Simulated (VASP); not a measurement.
# SrP2Pd2 in VASP: notebook

The runs below take SrP2Pd2 through single point, with PBE.

Program: VASP 6.6.1. These are calculated values, not measurements. Logs are shortened: lines on timing, memory, paths and dates and some standing lists are left out, and cuts for length are marked.

### 1 The slab as given

The cell holds a slab with vacuum, 15 atoms: a = 5.772 Å, b = 4.277 Å, c = 22.301 Å, α = 90.00°, β = 90.00°, γ = 67.60°.

The cell was built by a generator and needn't be a form met in nature.

### 2 Single point, PBE

Contents of INCAR:

```
ALGO     = Fast           # electronic algorithm
EDIFF    = 1E-7           # SCF threshold, eV
ENCUT    = 520            # plane-wave cutoff, eV
GGA      = PE             # functional
ISIF     = 2              # what is computed and relaxed
ISMEAR   = 1              # smearing method
LASPH    = T              # aspherical terms in the spheres
LCHARG   = F              # write CHGCAR
LREAL    = Auto         
LWAVE    = F              # write WAVECAR
NBANDS   = 73             # bands
NELM     = 100            # most SCF steps
PREC     = Accurate       # precision mode
SIGMA    = 0.15           # smearing width, eV
```

Contents of KPOINTS:

```
k-points
0
Gamma
  3 4 1
```

Contents of POSCAR:

```
SrP2Pd2
1.0
   -5.7715750000      0.0000000000      0.0000000000
   -1.6300980000      3.9546960000      0.0000000000
    0.0000000000      0.0000000000    -22.3006990000
P Pd Sr
6 6 3
Direct
    0.7111339218      0.6462109856      0.9569050280
    0.3781178915      0.8573283509      0.7787650513
    0.0460176386      0.0308992145      0.6077593353
    0.0727539006      0.4809995509      0.9182929647
    0.7687123334      0.6536411395      0.7388086804
    0.4284649400      0.8300994564      0.5678668189
    0.3018813656      0.8575736289      0.8928973034
    0.9862292631      0.0366498462      0.7172000752
    0.6769305633      0.2240475627      0.5440101676
    0.4619723873      0.2631527177      0.9748369322
    0.1400219577      0.4438105988      0.8031740619
    0.8388602445      0.6441319383      0.6273273318
    0.7104844732      0.1630825732      0.8423186645
    0.4118353126      0.3466102072      0.6712718736
    0.1156194270      0.5007881769      0.4970911450
```

Potentials or basis: VASP PAW PBE potentials, release 64 (P, Pd, Sr_sv).

Command:

```sh
$ cat potpaw_PBE.64/P/POTCAR potpaw_PBE.64/Pd/POTCAR potpaw_PBE.64/Sr_sv/POTCAR > POTCAR
$ mpirun -np 1 vasp_std > vasp.out
```

OUTCAR:

```text
EDIFF = 1E-7
   ENCUT = 520
   GGA = PE
   ISIF = 2
   ISMEAR = 1
   LASPH = T
   LREAL = Auto
   NELM = 100
   PREC = Accurate

 ion  position               nearest neighbor table
   1  0.711  0.646  0.957-   4 2.11  10 2.51  10 2.59   7 2.61  13 3.29  13 3.38
   2  0.378  0.857  0.779-   5 2.27  11 2.42   8 2.50   7 2.58  11 2.68  13 3.05  13 3.19  14 3.20
                            14 3.24  13 3.84
   3  0.046  0.031  0.608-   6 2.23  12 2.42   9 2.43   8 2.46  12 2.47  14 3.21  14 3.23  15 3.27
                            15 3.30  14 3.67
   4  0.073  0.481  0.918-   1 2.11  10 2.43   7 2.51   7 2.55  11 2.59  13 3.33  13 3.36  13 3.80

   5  0.769  0.654  0.739-   2 2.27  11 2.45   8 2.46   8 2.50  12 2.52  13 3.10  14 3.21  13 3.22
                            14 3.26  14 3.75
   6  0.428  0.830  0.568-   3 2.23   9 2.50  12 2.56   9 2.65  15 3.11  14 3.12  15 3.17  14 3.17
                            15 3.99
   7  0.302  0.858  0.893-   4 2.51   4 2.55   2 2.58   1 2.61  10 2.90  10 2.98  11 3.04  11 3.06
                            13 3.21  13 3.30  13 3.35
   8  0.986  0.037  0.717-   5 2.46   3 2.46   5 2.50   2 2.50  12 2.94  11 2.95  11 3.03  12 3.13
                            13 3.16  14 3.20  14 3.23  14 3.36
   9  0.677  0.224  0.544-   3 2.43   6 2.50   6 2.65  12 2.95  12 2.97  14 3.17  15 3.17  15 3.33
                            15 3.35
  10  0.462  0.263  0.975-   4 2.43   1 2.51   1 2.59   7 2.90   7 2.98  13 3.24
  11  0.140  0.444  0.803-   2 2.42   5 2.45   4 2.59   2 2.68   8 2.95   8 3.03   7 3.04   7 3.06
                            13 3.17  13 3.25  13 3.26  14 3.28
  12  0.839  0.644  0.627-   3 2.42   3 2.47   5 2.52   6 2.56   8 2.94   9 2.95   9 2.97   8 3.13
                            14 3.21  14 3.23  15 3.26  14 3.32
  13  0.710  0.163  0.842-   2 3.05   5 3.10   8 3.16  11 3.17   2 3.19   7 3.21   5 3.22  10 3.24
                            11 3.25  11 3.26   1 3.29   7 3.30   4 3.33   7 3.35   4 3.36   1 3.38
  14  0.412  0.347  0.671-   6 3.12   6 3.17   9 3.17   2 3.20   8 3.20   5 3.21  12 3.21   3 3.21
                            12 3.23   8 3.23   3 3.23   2 3.24   5 3.26  11 3.28  12 3.32   8 3.36
  15  0.116  0.501  0.497-   6 3.11   6 3.17   9 3.17  12 3.26   3 3.27   3 3.30   9 3.33   9 3.35
                             6 3.99  14 4.19

  LATTYP: Found a simple monoclinic cell.
 ALAT       =     4.2774805601
 B/A-ratio  =     5.2135126476
 C/A-ratio  =     1.3387277956
 COS(beta)  =    -0.3628819269

  Lattice vectors:

 A1 = (  -1.6300980000,   3.9546960000,   0.0000000000)
 A2 = (   0.0000000000,   0.0000000000, -22.3006990000)
 A3 = (  -4.1414770000,  -3.9546960000,   0.0000000000)

Analysis of symmetry for initial positions (statically):
=====================================================================
 Subroutine PRICEL returns:
 Original cell was already a primitive cell.

 Routine SETGRP: Setting up the symmetry group for a
[... 153 lines left out ...]
   GGA     = PE    functional components
   LHFCALC =     F    Hartree Fock is set to
   AEXX    =    0.0000 exact exchange contribution
   IVDW    =     0    specifies the selected vdW correction
   LEPSILON=     F    determine dielectric tensor
   LRPA    =     F    only Hartree local field effects (RPA)
 non-spin polarized calculation
 RMM-DIIS sequential band-by-band and
 Methfessel and Paxton  Order N= 1 SIGMA  =   0.15
  energy-cutoff  :      520.00
  volume of cell :      509.01
 maximum number of plane-waves:     13745
 NGX is ok and might be reduce to    48
   NGX = 21   NGY = 15   NGZ = 83

 number of electron     120.0000000 magnetization

 Free energy of the ion-electron system (eV)
  ---------------------------------------------------
  ext. energy  EPLUGINS =         0.00000000
  ---------------------------------------------------
  free energy    TOTEN  =       -77.69633946 eV

  energy without entropy =      -77.68697009  energy(sigma->0) =      -77.69321634

 E-fermi :   2.4896     XC(G=0):  -6.7913

 val. band max:        2.4855271615   @ k =   0.3333   0.2500   0.0000
 cond. band min:       2.5159435690   @ k =   0.3333   0.5000   0.0000
 fundamental gap:      0.0304164075
 Fermi energy:         2.4896250253

 k-point     1 :       0.0000    0.0000    0.0000
  band No.  band energies     occupation
      1     -33.7015      2.00000
      2     -32.2693      2.00000
      3     -32.2421      2.00000
      4     -15.8482      2.00000
      5     -15.6687      2.00000
      6     -15.6656      2.00000
[... 514 lines left out ...]
     71       5.8039      0.00000
     72       6.0877      0.00000
 [bands above 72 left out]

------------------------ aborting loop because EDIFF is reached ----------------------------------------

  FORCE on cell =-STRESS in cart. coord.  units (eV):
  Direction    XX          YY          ZZ          XY          YZ          ZX
  --------------------------------------------------------------------------------------
  -------------------------------------------------------------------------------------
  Total       -2.8336283     -3.4012707     -2.0153356      0.6905850     -0.8909018      0.3934278
  in kB       -8.9192336    -10.7059659     -6.3435450      2.1737110     -2.8042356      1.2383680
  external PRESSURE =      -8.6562482 kB  Pullay stress =       0.0000000 kB

 VOLUME and BASIS-vectors are now :
 -----------------------------------------------------------------------------
  energy-cutoff  :      520.00
  volume of cell :      509.01
      direct lattice vectors                 reciprocal lattice vectors
    -5.771575000  0.000000000  0.000000000    -0.173262931 -0.071417767  0.000000000
    -1.630098000  3.954696000  0.000000000     0.000000000  0.252863937  0.000000000
     0.000000000  0.000000000-22.300699000     0.000000000  0.000000000 -0.044841644

 POSITION                                       TOTAL-FORCE (eV/Angst)
 -----------------------------------------------------------------------------------
     -5.15775      2.55557    -21.33965         1.136509      0.498924     -0.360955
     -3.57986      3.39047    -17.36701         0.223651     -0.527978     -0.075205
     -0.31596      0.12220    -13.55346        -0.210880     -0.048490      0.635569
     -1.20398      1.90221    -20.47857        -0.623599     -0.397226      0.385994
     -5.50218      2.58495    -16.47595         0.429255      0.128429     -0.043060
     -3.82606      3.28279    -12.66383        -0.724509      0.084347      0.731745
     -3.14026      3.39144    -19.91223         0.114981      0.186753     -0.232930
     -5.75184      0.14494    -15.99406        -0.238943      0.126884     -0.012899
     -4.27217      0.88604    -12.13181         0.183948     -0.026635     -0.454898
     -3.09527      1.04069    -21.73954        -0.506541     -0.125375      1.050261
     -1.53160      1.75514    -17.91134        -0.219838      0.234222     -0.265500
     -5.89154      2.54735    -13.98984         0.331710     -0.074937      0.021800
     -4.36645      0.64494    -18.78429        -0.340636      0.038824     -0.817353
     -2.94195      1.37074    -14.96983         0.075728     -0.125660     -0.177485
     -1.48364      1.98047    -11.08548         0.369165      0.027919     -0.385085
 -----------------------------------------------------------------------------------
    total drift:                               -0.002210      0.009266     -0.006852

  FREE ENERGIE OF THE ION-ELECTRON SYSTEM (eV)
  ---------------------------------------------------
  free  energy   TOTEN  =       -77.6963394596 eV

  energy  without entropy=      -77.6869700948  energy(sigma->0) =      -77.69321634
```

stdout:

```text
[... 35 lines left out ...]
```

Wall time 8.7 min (1 thread of Intel Xeon 6975P-C (Granite Rapids), shared host); peak memory 0.64 GiB.

What came out:

```
Free energy            : -77.6963 eV
Largest force          : 1.293 eV/Å
Band gap on the k mesh : none (metal or under the smearing width)
```

Forces in eV/Å, atoms in the order of the input:
```
P    1.137  0.499 -0.361
P    0.224 -0.528 -0.075
P   -0.211 -0.048  0.636
P   -0.624 -0.397  0.386
P    0.429  0.128 -0.043
P   -0.725  0.084  0.732
Pd   0.115  0.187 -0.233
Pd  -0.239  0.127 -0.013
Pd   0.184 -0.027 -0.455
Pd  -0.507 -0.125  1.050
Pd  -0.220  0.234 -0.266
Pd   0.332 -0.075  0.022
Sr  -0.341  0.039 -0.817
Sr   0.076 -0.126 -0.177
Sr   0.369  0.028 -0.385
```

Levels at points of the mesh, in eV from the Fermi level:
```csv
k point,band 56,band 57,band 58,band 59,band 60,band 61,band 62,band 63,band 64,band 65
"(0.00, 0.00, 0.00)",-0.80,-0.75,-0.46,-0.28,-0.18,0.08,0.33,0.42,0.91,1.17
"(0.00, 0.50, 0.00)",-1.15,-0.99,-0.91,-0.46,-0.38,0.06,0.30,0.80,1.17,1.74
```

Caveat: the k mesh is coarse (spacing up to 0.40 Å⁻¹), so the values aren't converged.

(Part 1 of 2 ends here.)
